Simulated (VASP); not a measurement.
**From VASP inputs to the unnamed code: Zn$_{2}$Ge (distorted antifluorite)**

INCAR

```
EDIFF = 1E-7
NBANDS = 26
NELM = 120
LCHARG = .FALSE.
LASPH = .TRUE.
ISIF = 2
PREC = Accurate
IBRION = -1
ENCUT = 520
LWAVE = .FALSE.
SIGMA = 0.02
NSW = 0
ISMEAR = -1
LREAL = .FALSE.
GGA = CA
```

KPOINTS

```
KPOINTS created by Atomic Simulation Environment
0
Gamma
6 6 6
0 0 0
```

POSCAR

```
Ge Zn
 1.0000000000000000
     0.0929000000000000    3.0171999999999999    2.9767000000000001
     3.0592000000000001    0.0143000000000000    3.0552999999999999
     2.9740000000000002    3.0106000000000002    0.0996000000000000
 Ge  Zn
   1   2
Cartesian
  3.1879670000000004  3.0792348899999995  5.9991604899999995
  1.5692219400000003  1.5296486400000000  1.5720294400000001
  4.5881454699999997  4.5314064800000002  4.5525724300000006
```

VASP ran with the recommended LDA PAW datasets (38 valence electrons in the cell).

Task: Write an unnamed-code input for this cell and level of theory.

Result: 

```yaml
crystal:
  lattice:
    - [0.0929, 3.0172, 2.9767]
    - [3.0592, 0.0143, 3.0553]
    - [2.974, 3.0106, 0.0996]
  atoms:
    - { symbol: Ge, position: [0.996, 0.9925, 0.0199] }
    - { symbol: Zn, position: [0.2534, 0.2594, 0.2529] }
    - { symbol: Zn, position: [0.7431, 0.7414, 0.7569] }
kpoints:
  mp_grid: { grid: [6, 6, 6] }
hamiltonian:
  xc: lda
scf:
  occupations: { method: fermi_dirac, width: 0.02 }
  n_extra_bands: 4
output:
  forces: true
  stress: true
  eigenvalues: true
```

Other inputs would serve too.

```json
{"": "gap between bands v and c on the k mesh", "VASP": "-2.18 eV (bands overlap: a metal)", "unnamed code": "-2.20 eV (bands overlap: a metal)"}
{"": "least direct gap on the k mesh", "VASP": "0.06 eV", "unnamed code": "0.03 eV"}
{"": "pressure", "VASP": "-2.5 GPa", "unnamed code": "-2.8 GPa"}
{"": "largest force", "VASP": "0.39 eV/Å", "unnamed code": "0.38 eV/Å"}
```

Datasets and cutoffs are each program's own. VASP's cell holds 38 valence electrons and the unnamed code's 38. LDA means the Perdew–Zunger form with relativistic exchange in VASP and the Perdew–Wang form in the unnamed code. The unnamed code's stress includes a Pulay correction; VASP's doesn't.

Time and hardware: the LDA single point behind this (3 atoms in its input) took 87 s of wall time on one MPI rank of Intel Xeon Platinum 8488C. Launch command: `mpirun -np 1 vasp_std`. The host was shared with other jobs.
